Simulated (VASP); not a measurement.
Computed with vdW-DF2, VASP's PBE PAW potentials (set 64) (plane waves; VASP 6.6.1).

Input for VASP

### INCAR
```
NELM=100   ! most electronic steps
ALGO=Normal   ! blocked Davidson
LWAVE=.False.
AGGAC=0.0
ISIF=3   ! ions, shape and volume
ENCUT=520
LREAL=.False.   ! projection in real space or not
IBRION=2
ZAB_VDW=-1.8867
NSW=60
LCHARG=.False.
ISMEAR=1   ! Methfessel-Paxton
LASPH=.True.   ! aspherical one-centre terms
SIGMA=0.1   ! width (eV)
EDIFFG=-0.01
GGA=ML
SYSTEM=AuZn
LUSE_VDW=.True.
LMAXMIX=6   ! l cut-off of mixed one-centre charges
PREC=Accurate
EDIFF=1E-6
```

File POSCAR:
```
AuZn
1
    3.3261561434    -0.0000000000     0.0000000000
   -0.0000000000     3.3261561434     0.0000000000
   -0.0000000000    -0.0000000000     3.3261561434
Zn Au
1 1
Direct
  0.5000000000   0.5000000000   0.5000000000
  0.0000000000   0.0000000000   0.0000000000
```

**KPOINTS**
```
K-points
0
Gamma
  10 10 10
0 0 0
```

POTCAR, in this order: Zn Au (PBE.64 set). Program: vasp_std.

Unless said otherwise, spin-orbit coupling is left out, though it shifts the bands of the heavy elements here.

### Question
Predict the energy per atom (σ→0) and band gap (on the k-mesh).

### Answer

* **energy per atom (σ→0)**: 0.995 eV/atom
* **band gap (on the k-mesh)**: none (metal, semimetal or under 0.01 eV)

**OSZICAR**
```
...
   1 F= 0.19902879E+01 E0= 0.19908011E+01  d E =0.199029E+01
       N       E                     dE             d eps       ncg     rms          rms(c)
DAV:   1     0.198861628818E+01   -0.16721E-02   -0.25105E-02  1680   0.252E+00    0.277E-01
DAV:   2     0.199020663220E+01    0.15903E-02   -0.61016E-03  1778   0.139E+00    0.886E-02
DAV:   3     0.199027906180E+01    0.72430E-04   -0.11183E-04  1695   0.107E-01    0.585E-02
DAV:   4     0.199030789387E+01    0.28832E-04   -0.31137E-05  2264   0.112E-01    0.743E-03
DAV:   5     0.199030884487E+01    0.95100E-06   -0.60633E-06  1680   0.367E-02
   2 F= 0.19903088E+01 E0= 0.19907993E+01  d E =0.209212E-04
```

The compound is AuZn in the CsCl type structure. This run relaxes it. Symmetry was kept, so distortions that lower it aren't found. The start is the result of an earlier pass. The electron count is odd and the run is not spin-polarised, which forces a metal.
